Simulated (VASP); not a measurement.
Computed with PBE GGA, VASP's PBE PAW potentials (set 64) (plane waves; VASP).

VASP input:

**POSCAR**
```
Al3Pt2
4.207140
  1.0000000000   0.0000000000   0.0000000000
 -0.5000000000   0.8660253759   0.0000000000
  0.0000000000   0.0000000000   1.2333699378
Al Pt
3 2
Cartesian
  0.0000000000   0.0000000000   0.0000000000
 -0.0000005000   0.5773505393   0.7977806768
  0.5000005000   0.2886748366   0.4355892609
 -0.0000005000   0.5773505393   0.2048997478
  0.5000005000   0.2886748366   1.0284701900
```

### KPOINTS
```
kpoints
0
Gamma
 8 8 6
0 0 0
```

**INCAR**
```
ALGO = Normal
EDIFF = 1E-6
ENCUT = 400
GGA = PE
ISIF = 2
ISMEAR = 1
LASPH = .TRUE.
LCHARG = .FALSE.
LMAXMIX = 6
LREAL = .FALSE.
LWAVE = .FALSE.
NBANDS = 15
NELM = 100
PREC = Accurate
SIGMA = 0.1
SYSTEM = Al3Pt2
```

POTCAR, in this order: Al Pt (PBE.64 set). Program: vasp_std.

The resulting files:

**OSZICAR**
```
       N       E                     dE             d eps       ncg     rms          rms(c)
DAV:   1     0.116029456018E+03    0.11603E+03   -0.10819E+04  1508   0.132E+03
DAV:   2    -0.238309695622E+02   -0.13986E+03   -0.13814E+03  2019   0.249E+02
DAV:   3    -0.296459154816E+02   -0.58149E+01   -0.53648E+01  1890   0.462E+01
DAV:   4    -0.297387483430E+02   -0.92833E-01   -0.92787E-01  1725   0.692E+00
DAV:   5    -0.297407456058E+02   -0.19973E-02   -0.19969E-02  1783   0.935E-01    0.140E+01
DAV:   6    -0.286023516190E+02    0.11384E+01   -0.10971E+01  1655   0.258E+01    0.439E+00
DAV:   7    -0.284175096443E+02    0.18484E+00   -0.96894E-01  1598   0.748E+00    0.290E+00
DAV:   8    -0.283574887126E+02    0.60021E-01   -0.90060E-02  1689   0.269E+00    0.482E-01
DAV:   9    -0.283561291129E+02    0.13596E-02   -0.12969E-02  1811   0.931E-01    0.225E-01
DAV:  10    -0.283563460915E+02   -0.21698E-03   -0.92065E-04  1556   0.249E-01    0.349E-02
DAV:  11    -0.283563350729E+02    0.11019E-04   -0.53773E-05  1682   0.571E-02    0.136E-02
DAV:  12    -0.283563378905E+02   -0.28177E-05   -0.13339E-05  1598   0.271E-02    0.556E-03
DAV:  13    -0.283563373327E+02    0.55787E-06   -0.41362E-06  1253   0.157E-02
   1 F= -.28356337E+02 E0= -.28356912E+02  d E =0.172445E-02
```

### OUTCAR
```
------------------------ aborting loop because EDIFF is reached ----------------------------------------
  FORCE on cell =-STRESS in cart. coord.  units (eV):
  Direction    XX          YY          ZZ          XY          YZ          ZX
  --------------------------------------------------------------------------------------
  Total        1.8105395      1.8105394      1.9598520      0.0000000      0.0000000      0.0000000
  in kB       36.4698278     36.4698255     39.4774416      0.0000000      0.0000000      0.0000000
  external PRESSURE =      37.4723650 kB  Pullay stress =       0.0000000 kB
  volume of cell :       79.54
      direct lattice vectors                 reciprocal lattice vectors
     4.207140000  0.000000000  0.000000000     0.237691163  0.137231061  0.000000000
    -2.103570000  3.643490000  0.000000000     0.000000000  0.274462123  0.000000000
     0.000000000  0.000000000  5.188960000     0.000000000  0.000000000  0.192716845
 POSITION                                       TOTAL-FORCE (eV/Angst)
 -----------------------------------------------------------------------------------
      0.00000      0.00000      0.00000        -0.000000      0.000000      0.000000
     -0.00000      2.42899      3.35637        -0.000000      0.000000     -0.039953
      2.10357      1.21450      1.83259        -0.000000     -0.000000      0.039953
     -0.00000      2.42899      0.86204        -0.000000      0.000000     -0.004104
      2.10357      1.21450      4.32692         0.000000     -0.000000      0.004104
 -----------------------------------------------------------------------------------
    total drift:                                0.000000     -0.000000      0.000000
  FREE ENERGIE OF THE ION-ELECTRON SYSTEM (eV)
  ---------------------------------------------------
  free  energy   TOTEN  =       -28.3563373327 eV

  energy  without entropy=      -28.3580617861  energy(sigma->0) =      -28.35691215
```
(Selected blocks of OUTCAR.)

The structure comes from a computed database's Al3Pt2 entry (P-3m1); how it stands against other phases isn't given here. The cell was not relaxed at this level. The run is one of a series of settings (NBANDS = 15 against the base run), some of them coarse on purpose. The electron count is odd and the run is not spin-polarised, which forces a metal. VASP warned that the highest band is occupied, so more bands are needed.
